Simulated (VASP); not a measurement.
Level of theory: PBE GGA, VASP's PBE PAW potentials (set 64) (plane waves; VASP).

VASP input:

INCAR:
```
NELM=100
PREC=Normal
NSW=60   ! most ionic steps
NELMIN=4
ISYM=0
GGA=PE   ! PBE
ENCUT=400   ! plane-wave cut-off (eV)
MAGMOM=72*0.0139
ISPIN=2   ! spin-polarised
SYSTEM=Zn36O35P
ISMEAR=0
IBRION=2   ! conjugate gradients
LREAL=Auto   ! projection in real space or not
ALGO=Fast
LWAVE=.TRUE.
SIGMA=0.05   ! width (eV)
EDIFFG=-0.03   ! ionic stop
NUPDOWN=1
LCHARG=.FALSE.
LASPH=.TRUE.   ! aspherical one-centre terms
ISIF=2   ! forces and stress, cell fixed
LMAXMIX=4   ! l cut-off of mixed one-centre charges
LORBIT=10
EDIFF=1E-5
```

POSCAR:
```
Zn36O35P
1.0
  4.9323206973  -8.5430314063   0.0000000000
  4.9323206973   8.5430314063   0.0000000000
  0.0000000000   0.0000000000  10.5847754337
Zn O P
36 35 1
Cartesian
  1.6441052550  -0.9492247626   2.6461938584
  1.6441052550   0.9492247626   0.0000000000
  1.6441052550  -0.9492247626   7.9385815753
  1.6441052550   0.9492247626   5.2923877169
  3.2882105100   1.8984495252   2.6461938584
  3.2882154423   3.7969075934   0.0000000000
  3.2882105100   1.8984495252   7.9385815753
  3.2882154423   3.7969075934   5.2923877169
  4.9323206973   4.7461323560   2.6461938584
  4.9323206973   6.6445818811   0.0000000000
  4.9323206973   4.7461323560   7.9385815753
  4.9323206973   6.6445818811   5.2923877169
  3.2882154423  -3.7969075934   2.6461938584
  3.2882105100  -1.8984495252   0.0000000000
  3.2882154423  -3.7969075934   7.9385815753
  3.2570135816  -1.8755114858   5.3396381544
  4.9474629218  -0.9496091990   2.6053260405
  4.9323206973   0.9492333056   0.0000000000
  4.9323206973  -0.9492333056   7.9385815753
  4.8817594778   0.9213061359   5.2923559625
  6.5764308846   1.8984495252   2.6461938584
  6.5764259523   3.7969075934   0.0000000000
  6.5764308846   1.8984495252   7.9385815753
  6.5764259523   3.7969075934   5.2923877169
  4.9323206973  -6.6445818811   2.6461938584
  4.9323206973  -4.7461323560   0.0000000000
  4.9323206973  -6.6445818811   7.9385815753
  4.9323206973  -4.7461323560   5.2923877169
  6.5764259523  -3.7969075934   2.6461938584
  6.5764308846  -1.8984495252   0.0000000000
  6.5764259523  -3.7969075934   7.9385815753
  6.6145774529  -1.9269490779   5.3106464545
  8.2205361396  -0.9492247626   2.6461938584
  8.2205361396   0.9492247626   0.0000000000
  8.2205361396  -0.9492247626   7.9385815753
  8.2205361396   0.9492247626   5.2923877169
  1.6441052550  -0.9492247626   4.6678859663
  1.6441052550   0.9492247626   2.0216921078
  1.6441052550  -0.9492247626   9.9602736831
  1.6441052550   0.9492247626   7.3140798247
  3.2882105100   1.8984495252   4.6678859663
  3.2882154423   3.7969075934   2.0216921078
  3.2882105100   1.8984495252   9.9602736831
  3.2882154423   3.7969075934   7.3140798247
  4.9323206973   4.7461323560   4.6678859663
  4.9323206973   6.6445818811   2.0216921078
  4.9323206973   4.7461323560   9.9602736831
  4.9323206973   6.6445818811   7.3140798247
  3.2882154423  -3.7969075934   4.6678859663
  3.2882105100  -1.8984495252   2.0216921078
  3.2882154423  -3.7969075934   9.9602736831
  3.2882105100  -1.8984495252   7.3140798247
  4.9323206973   0.9492333056   2.0216921078
  4.9323206973  -0.9492333056   9.9602736831
  4.9323206973   0.9492333056   7.3140798247
  6.5764308846   1.8984495252   4.6678859663
  6.5764259523   3.7969075934   2.0216921078
  6.5764308846   1.8984495252   9.9602736831
  6.5764259523   3.7969075934   7.3140798247
  4.9323206973  -6.6445818811   4.6678859663
  4.9323206973  -4.7461323560   2.0216921078
  4.9323206973  -6.6445818811   9.9602736831
  4.9323206973  -4.7461323560   7.3140798247
  6.5764259523  -3.7969075934   4.6678859663
  6.5764308846  -1.8984495252   2.0216921078
  6.5764259523  -3.7969075934   9.9602736831
  6.5764308846  -1.8984495252   7.3140798247
  8.2205361396  -0.9492247626   4.6678859663
  8.2205361396   0.9492247626   2.0216921078
  8.2205361396  -0.9492247626   9.9602736831
  8.2205361396   0.9492247626   7.3140798247
  4.9465899011  -0.9659691041   4.7090713275
```

**KPOINTS**
```
Automatic mesh
0
Gamma
1 1 1
0 0 0
```

POTCAR, in this order: Zn O P (PBE.64 set). Program: vasp_gam.

What VASP printed:

File OSZICAR:
```
...
RMM:   8    -0.315424587699E+03   -0.73342E-05   -0.15641E-04  1438   0.181E-02    0.338E-02
RMM:   9    -0.315424588314E+03   -0.61558E-06   -0.30527E-05  1045   0.929E-03
   6 F= -.31542459E+03 E0= -.31541719E+03  d E =-.657349E-01  mag=     1.0000
       N       E                     dE             d eps       ncg     rms          rms(c)
DAV:   1    -0.315400016055E+03    0.24572E-01   -0.24193E+01  1576   0.926E+00    0.909E-01
RMM:   2    -0.315442860509E+03   -0.42844E-01   -0.46390E-01  1560   0.141E+00    0.619E-01
RMM:   3    -0.315445676359E+03   -0.28158E-02   -0.62002E-02  1560   0.522E-01    0.321E-01
RMM:   4    -0.315445653957E+03    0.22401E-04   -0.73832E-03  1563   0.197E-01    0.248E-01
RMM:   5    -0.315445440936E+03    0.21302E-03   -0.21224E-03  1576   0.977E-02    0.164E-01
RMM:   6    -0.315445307371E+03    0.13357E-03   -0.86974E-04  1567   0.468E-02    0.101E-01
RMM:   7    -0.315445341296E+03   -0.33925E-04   -0.37012E-04  1565   0.333E-02    0.576E-02
RMM:   8    -0.315445345133E+03   -0.38374E-05   -0.11511E-04  1389   0.164E-02    0.254E-02
RMM:   9    -0.315445345714E+03   -0.58094E-06   -0.18041E-05   979   0.842E-03
   7 F= -.31544535E+03 E0= -.31543957E+03  d E =-.864923E-01  mag=     1.0000
       N       E                     dE             d eps       ncg     rms          rms(c)
DAV:   1    -0.315446775851E+03   -0.14307E-02   -0.16590E+01  1632   0.774E+00    0.629E-01
RMM:   2    -0.315472285518E+03   -0.25510E-01   -0.27746E-01  1560   0.109E+00    0.427E-01
RMM:   3    -0.315473691310E+03   -0.14058E-02   -0.33568E-02  1560   0.400E-01    0.235E-01
RMM:   4    -0.315473517286E+03    0.17402E-03   -0.39407E-03  1561   0.145E-01    0.174E-01
RMM:   5    -0.315473355683E+03    0.16160E-03   -0.99651E-04  1560   0.707E-02    0.864E-02
RMM:   6    -0.315473361130E+03   -0.54467E-05   -0.30888E-04  1562   0.336E-02    0.542E-02
RMM:   7    -0.315473351957E+03    0.91732E-05   -0.85424E-05  1323   0.186E-02
   8 F= -.31547335E+03 E0= -.31546824E+03  d E =-.280062E-01  mag=     1.0000
       N       E                     dE             d eps       ncg     rms          rms(c)
DAV:   1    -0.315459819311E+03    0.13542E-01   -0.13198E+01  1636   0.690E+00    0.570E-01
RMM:   2    -0.315480035780E+03   -0.20216E-01   -0.21987E-01  1560   0.974E-01    0.387E-01
RMM:   3    -0.315481169587E+03   -0.11338E-02   -0.26682E-02  1560   0.356E-01    0.209E-01
RMM:   4    -0.315481040859E+03    0.12873E-03   -0.31083E-03  1561   0.128E-01    0.154E-01
RMM:   5    -0.315480921363E+03    0.11950E-03   -0.78803E-04  1560   0.632E-02    0.759E-02
RMM:   6    -0.315480927372E+03   -0.60097E-05   -0.23970E-04  1543   0.299E-02    0.464E-02
RMM:   7    -0.315480920831E+03    0.65412E-05   -0.64364E-05  1210   0.159E-02
   9 F= -.31548092E+03 E0= -.31547638E+03  d E =-.355751E-01  mag=     1.0000
       N       E                     dE             d eps       ncg     rms          rms(c)
DAV:   1    -0.315469158417E+03    0.11769E-01   -0.16976E+01  1600   0.781E+00    0.653E-01
RMM:   2    -0.315497134294E+03   -0.27976E-01   -0.30490E-01  1560   0.113E+00    0.398E-01
RMM:   3    -0.315498727504E+03   -0.15932E-02   -0.38037E-02  1560   0.419E-01    0.218E-01
RMM:   4    -0.315498643625E+03    0.83879E-04   -0.44830E-03  1566   0.153E-01    0.168E-01
RMM:   5    -0.315498443059E+03    0.20057E-03   -0.13365E-03  1563   0.783E-02    0.848E-02
RMM:   6    -0.315498444425E+03   -0.13651E-05   -0.41321E-04  1560   0.372E-02    0.579E-02
RMM:   7    -0.315498441898E+03    0.25263E-05   -0.13194E-04  1404   0.201E-02    0.279E-02
RMM:   8    -0.315498444350E+03   -0.24518E-05   -0.34158E-05  1059   0.937E-03
  10 F= -.31549844E+03 E0= -.31549408E+03  d E =-.175235E-01  mag=     1.0000
       N       E                     dE             d eps       ncg     rms          rms(c)
DAV:   1    -0.315493664247E+03    0.47777E-02   -0.39339E+00  1680   0.376E+00    0.317E-01
RMM:   2    -0.315500174436E+03   -0.65102E-02   -0.70776E-02  1560   0.543E-01    0.194E-01
RMM:   3    -0.315500553337E+03   -0.37890E-03   -0.88784E-03  1560   0.202E-01    0.104E-01
RMM:   4    -0.315500538810E+03    0.14528E-04   -0.10235E-03  1563   0.731E-02    0.813E-02
RMM:   5    -0.315500496843E+03    0.41966E-04   -0.30481E-04  1557   0.380E-02    0.417E-02
RMM:   6    -0.315500495860E+03    0.98349E-06   -0.10677E-04  1440   0.180E-02    0.280E-02
RMM:   7    -0.315500496505E+03   -0.64557E-06   -0.30616E-05  1027   0.944E-03
  11 F= -.31550050E+03 E0= -.31549611E+03  d E =-.195757E-01  mag=     1.0000
       N       E                     dE             d eps       ncg     rms          rms(c)
DAV:   1    -0.315494687449E+03    0.58084E-02   -0.11380E+01  1648   0.636E+00    0.473E-01
RMM:   2    -0.315510125762E+03   -0.15438E-01   -0.16807E-01  1560   0.843E-01    0.289E-01
RMM:   3    -0.315510996014E+03   -0.87025E-03   -0.21045E-02  1560   0.311E-01    0.165E-01
RMM:   4    -0.315510922898E+03    0.73116E-04   -0.25245E-03  1564   0.119E-01    0.117E-01
RMM:   5    -0.315510828650E+03    0.94249E-04   -0.64037E-04  1560   0.576E-02    0.463E-02
RMM:   6    -0.315510842562E+03   -0.13913E-04   -0.22171E-04  1538   0.263E-02    0.265E-02
RMM:   7    -0.315510838521E+03    0.40410E-05   -0.37912E-05  1064   0.119E-02
  12 F= -.31551084E+03 E0= -.31550740E+03  d E =-.103420E-01  mag=     1.0000
       N       E                     dE             d eps       ncg     rms          rms(c)
DAV:   1    -0.315508471581E+03    0.23710E-02   -0.24580E+00  1664   0.296E+00    0.218E-01
RMM:   2    -0.315511850321E+03   -0.33787E-02   -0.36700E-02  1560   0.394E-01    0.134E-01
RMM:   3    -0.315512033754E+03   -0.18343E-03   -0.45660E-03  1560   0.145E-01    0.785E-02
RMM:   4    -0.315512015662E+03    0.18092E-04   -0.55273E-04  1565   0.553E-02    0.548E-02
RMM:   5    -0.315511994341E+03    0.21321E-04   -0.14023E-04  1504   0.270E-02    0.220E-02
RMM:   6    -0.315511997168E+03   -0.28268E-05   -0.49119E-05  1214   0.123E-02
  13 F= -.31551200E+03 E0= -.31550894E+03  d E =-.115007E-01  mag=     1.0000
       N       E                     dE             d eps       ncg     rms          rms(c)
DAV:   1    -0.315509460747E+03    0.25336E-02   -0.35944E+00  1632   0.359E+00    0.304E-01
RMM:   2    -0.315514514461E+03   -0.50537E-02   -0.54988E-02  1560   0.497E-01    0.212E-01
RMM:   3    -0.315514829045E+03   -0.31458E-03   -0.68826E-03  1560   0.180E-01    0.113E-01
RMM:   4    -0.315514802269E+03    0.26776E-04   -0.84440E-04  1564   0.700E-02    0.803E-02
RMM:   5    -0.315514770384E+03    0.31884E-04   -0.23896E-04  1560   0.354E-02    0.400E-02
RMM:   6    -0.315514773844E+03   -0.34593E-05   -0.72810E-05  1402   0.161E-02
  14 F= -.31551477E+03 E0= -.31551203E+03  d E =-.277668E-02  mag=     1.0000
       N       E                     dE             d eps       ncg     rms          rms(c)
DAV:   1    -0.315514743568E+03    0.26816E-04   -0.14529E-02  1736   0.231E-01    0.281E-02
RMM:   2    -0.315514768152E+03   -0.24584E-04   -0.28042E-04  1560   0.362E-02    0.207E-02
RMM:   3    -0.315514769986E+03   -0.18339E-05   -0.36170E-05  1041   0.132E-02    0.115E-02
RMM:   4    -0.315514769908E+03    0.78289E-07   -0.81340E-06   905   0.771E-03
  15 F= -.31551477E+03 E0= -.31551205E+03  d E =-.277274E-02  mag=     1.0000
       N       E                     dE             d eps       ncg     rms          rms(c)
DAV:   1    -0.315514060619E+03    0.70937E-03   -0.88111E-01  1604   0.179E+00    0.154E-01
RMM:   2    -0.315515485083E+03   -0.14245E-02   -0.15507E-02  1560   0.261E-01    0.108E-01
RMM:   3    -0.315515578084E+03   -0.93001E-04   -0.19904E-03  1561   0.967E-02    0.577E-02
RMM:   4    -0.315515567516E+03    0.10568E-04   -0.24197E-04  1561   0.368E-02    0.435E-02
RMM:   5    -0.315515556715E+03    0.10800E-04   -0.63853E-05  1394   0.189E-02    0.194E-02
RMM:   6    -0.315515557544E+03   -0.82910E-06   -0.22191E-05   991   0.844E-03
  16 F= -.31551556E+03 E0= -.31551298E+03  d E =-.787636E-03  mag=     1.0000
```

File OUTCAR:
```
------------------------ aborting loop because EDIFF is reached ----------------------------------------
  FORCE on cell =-STRESS in cart. coord.  units (eV):
  Direction    XX          YY          ZZ          XY          YZ          ZX
  --------------------------------------------------------------------------------------
  Total       -9.7854857    -10.6013652    -12.0134920     -1.6728033     -0.1571082      0.2403976
  in kB      -17.5759178    -19.0413363    -21.5776872     -3.0045574     -0.2821854      0.4317833
  external PRESSURE =     -19.3983138 kB  Pullay stress =       0.0000000 kB
  volume of cell :      892.02
      direct lattice vectors                 reciprocal lattice vectors
     4.932320697 -8.543031406  0.000000000     0.101372159 -0.058527234  0.000000000
     4.932320697  8.543031406  0.000000000     0.101372159  0.058527234  0.000000000
     0.000000000  0.000000000 10.584775434     0.000000000  0.000000000  0.094475316
  FREE ENERGIE OF THE ION-ELECTRON SYSTEM (eV)
  ---------------------------------------------------
  free  energy   TOTEN  =      -315.5155575444 eV

  energy  without entropy=     -315.5104009847  energy(sigma->0) =     -315.51297926

 total charge

# of ion       s       p       d       tot
------------------------------------------
    1        0.438   0.453   9.892  10.783
    2        0.443   0.461   9.895  10.799
    3        0.447   0.471   9.897  10.814
    4        0.437   0.452   9.892  10.781
    5        0.438   0.453   9.892  10.783
    6        0.443   0.462   9.895  10.799
    7        0.447   0.471   9.897  10.815
    8        0.454   0.488   9.900  10.842
    9        0.442   0.461   9.894  10.797
   10        0.443   0.462   9.895  10.799
   11        0.441   0.456   9.893  10.790
   12        0.453   0.486   9.898  10.837
   13        0.438   0.452   9.891  10.782
   14        0.443   0.467   9.897  10.808
   15        0.446   0.469   9.896  10.812
   16        0.508   0.508   9.854  10.869
   17        0.503   0.504   9.856  10.862
   18        0.444   0.467   9.897  10.808
   19        0.430   0.435   9.886  10.752
   20        0.509   0.510   9.854  10.872
   21        0.438   0.452   9.891  10.781
   22        0.442   0.460   9.894  10.797
   23        0.446   0.470   9.896  10.812
   24        0.452   0.476   9.891  10.819
   25        0.441   0.458   9.894  10.793
   26        0.443   0.460   9.894  10.797
   27        0.442   0.456   9.892  10.790
   28        0.437   0.452   9.892  10.781
   29        0.438   0.452   9.891  10.781
   30        0.444   0.467   9.898  10.809
   31        0.446   0.471   9.897  10.815
   32        0.514   0.519   9.857  10.890
   33        0.438   0.452   9.891  10.781
   34        0.442   0.460   9.894  10.797
   35        0.446   0.471   9.897  10.815
   36        0.437   0.453   9.892  10.782
   37        1.573   3.467   0.000   5.040
   38        1.570   3.464   0.000   5.034
   39        1.570   3.470   0.000   5.041
   40        1.570   3.464   0.000   5.034
   41        1.572   3.472   0.000   5.044
   42        1.570   3.465   0.000   5.036
   43        1.570   3.470   0.000   5.041
   44        1.571   3.466   0.000   5.036
   45        1.571   3.466   0.000   5.037
   46        1.570   3.465   0.000   5.036
   47        1.570   3.462   0.000   5.032
   48        1.571   3.466   0.000   5.036
   49        1.575   3.448   0.000   5.023
   50        1.572   3.466   0.000   5.038
   51        1.570   3.469   0.000   5.040
   52        1.574   3.463   0.000   5.037
   53        1.572   3.466   0.000   5.038
   54        1.571   3.459   0.000   5.031
   55        1.574   3.463   0.000   5.037
   56        1.575   3.447   0.000   5.023
   57        1.571   3.464   0.000   5.034
   58        1.570   3.469   0.000   5.040
   59        1.571   3.464   0.000   5.035
   60        1.570   3.465   0.000   5.035
   61        1.570   3.463   0.000   5.033
   62        1.571   3.461   0.000   5.032
   63        1.570   3.465   0.000   5.035
   64        1.572   3.471   0.000   5.043
   65        1.572   3.467   0.000   5.039
   66        1.571   3.470   0.000   5.041
   67        1.574   3.465   0.000   5.039
   68        1.573   3.467   0.000   5.039
   69        1.570   3.462   0.000   5.033
   70        1.571   3.470   0.000   5.041
   71        1.570   3.465   0.000   5.035
   72        1.026   1.568   0.000   2.595
--------------------------------------------------
tot         72.220 139.653 356.032 567.905

 magnetization (x)

# of ion       s       p       d       tot
------------------------------------------
    1       -0.000  -0.000   0.001  -0.000
    2       -0.000   0.000   0.000  -0.000
    3       -0.000   0.000   0.001   0.001
    4       -0.000  -0.000   0.001   0.000
    5       -0.000  -0.000   0.001   0.000
    6       -0.000  -0.000   0.000  -0.000
    7       -0.000   0.000   0.001   0.001
    8       -0.001   0.001   0.004   0.004
    9       -0.000  -0.000   0.000   0.000
...
```
(Selected blocks of OUTCAR.)

File CONTCAR:
```
Zn36O35P
   1.00000000000000
     4.9323206972999998   -8.5430314063000008    0.0000000000000000
     4.9323206972999998    8.5430314063000008    0.0000000000000000
     0.0000000000000000    0.0000000000000000   10.5847754337000008
  Zn              O               P
    36    35     1
Direct
     0.2251610027404330    0.1124306819663949    0.2493228582083761
     0.1097274505997099    0.2215365049377080    0.0038815765045652
     0.2166158441879080    0.1092072051781583    0.7543354391909227
     0.1101408646679218    0.2217815493270397    0.4987240010180391
     0.2252167657373685    0.4461617348440631    0.2492828424599884
     0.1111596999036187    0.5557472328880106    0.0032614640838548
     0.2170440572185926    0.4408832898076679    0.7539524710126733
     0.1123335588030741    0.5581774915686776    0.5022678096038701
     0.2220415893275908    0.7775627419328354    0.2505918526556243
     0.1112372040296882    0.8885516370930533    0.0036696975654643
     0.2227712364954765    0.7781058955901320    0.7528756660107360
     0.1118813025963140    0.8871678115003798    0.5021692513582467
     0.5538541323607492    0.1129538284245505    0.2493449549660735
     0.4440061789936807    0.2212418739850674    0.9909047751413053
     0.5589711735549544    0.1089604797844422    0.7538161158592039
     0.4266613903000900    0.1957872467278153    0.5141703050162314
     0.5561081671859622    0.4448854030655465    0.2264503938570132
     0.4439417793777898    0.5561778201470184    0.9906544742197564
     0.5577643400055592    0.4454780789820796    0.7418689425380429
     0.4262214097976446    0.5625084836521336    0.5129963600819401
     0.5538643562467537    0.7742205597498033    0.2493609964437717
     0.4443447291553044    0.8887514141609961    0.0038788622516581
     0.5587324376548360    0.7827341647449757    0.7533789071766402
     0.4450580253737952    0.8888973742067842    0.5012886484090104
     0.8886002085706124    0.1110118873176473    0.2521399316312662
     0.7784655204860801    0.2218953643981265    0.0039885345765102
     0.8887053187218926    0.1111146271977871    0.7509764777969958
     0.7784559641501023    0.2242501567049247    0.4994490820183921
     0.8877150852895148    0.4469044257450267    0.2501422265972535
     0.7798656590982268    0.5566457346159770    0.9904899417699420
     0.8916619278367085    0.4417524584124919    0.7533495413331761
     0.8004515926844817    0.5658485942757071    0.5109173132691585
     0.8875999498645175    0.7742349134945888    0.2501950205193876
     0.7784904602748882    0.8899642105300631    0.0038213700507003
     0.8916526550070510    0.7831118858776254    0.7533473984124646
     0.7782247941981671    0.8873073026813738    0.4996310187697752
     0.2159049964030945    0.1050683545402574    0.4391788078519765
     0.1110951768804081    0.2222254984529700    0.1929225637320700
     0.2186050940975934    0.1096672232495910    0.9416069655855048
     0.1103272021753963    0.2217728409524553    0.6885869965307064
     0.2148212172920343    0.4435713693789249    0.4388570234071337
     0.1115091841452684    0.5559467848374922    0.1916216754269853
     0.2186145322662444    0.4420017563768824    0.9412421681746366
     0.1127139116300937    0.5567403832759604    0.6909674743953682
     0.2246604667682046    0.7791306406429184    0.4407338826523778
     0.1115073146417168    0.8889507264720394    0.1920662802603325
     0.2226889774384535    0.7779646008058418    0.9417827280455191
     0.1126353773134608    0.8893121280789795    0.6907844123101915
     0.5538951453677409    0.1089842748184778    0.4405433490033095
     0.4417564796807839    0.2169887529180884    0.1787574452985516
     0.5576491411801690    0.1094859512548255    0.9413089812659190
     0.4408856245757046    0.2151299006844145    0.7002583841872309
     0.4417238179766942    0.5583368747611512    0.1783819930344783
     0.5559039638442428    0.4445884693250308    0.9340593771002732
     0.4411201524015591    0.5588639757801311    0.6997423364376556
     0.5539891094518775    0.7779003925137673    0.4405685282444187
     0.4450190743088730    0.8892379102820327    0.1928057872919618
     0.5577975718058062    0.7815820709461633    0.9409788427497313
     0.4444081532190077    0.8888115761160558    0.6898496704968237
     0.8866057785951678    0.1096982134917856    0.4412209144247313
     0.7774597296067896    0.2225726374897956    0.1932163173098669
     0.8887318426435276    0.1110793079101176    0.9405666781210912
     0.7780361395637315    0.2219813274954495    0.6889832921015758
     0.8964737966614222    0.4452590859891781    0.4395089243720986
     0.7841824026613384    0.5588960834066707    0.1777681119404427
     0.8906016572250472    0.4419360360608014    0.9409728434309325
     0.7870347432372778    0.5601986798053826    0.7004812846211156
     0.8954077267057959    0.7831797802473602    0.4398333198245291
     0.7774821817952545    0.8883221215898059    0.1931047625970857
     0.8908636845868531    0.7821438079642977    0.9410069650697898
     0.7781593277223231    0.8894761996389484    0.6890811689892627
     0.5565034716339933    0.4446411969292799    0.4379692213363764
```

At this cut-off the stress carries a Pulay error, which pulls relaxed volumes low. The supercell is sampled at Γ alone, which is coarse: total energies, pressure and levels can be off, energies of defects by several tenths of an eV.

The cell is a supercell with a defect, built from ZnO (wurtzite): P_O.
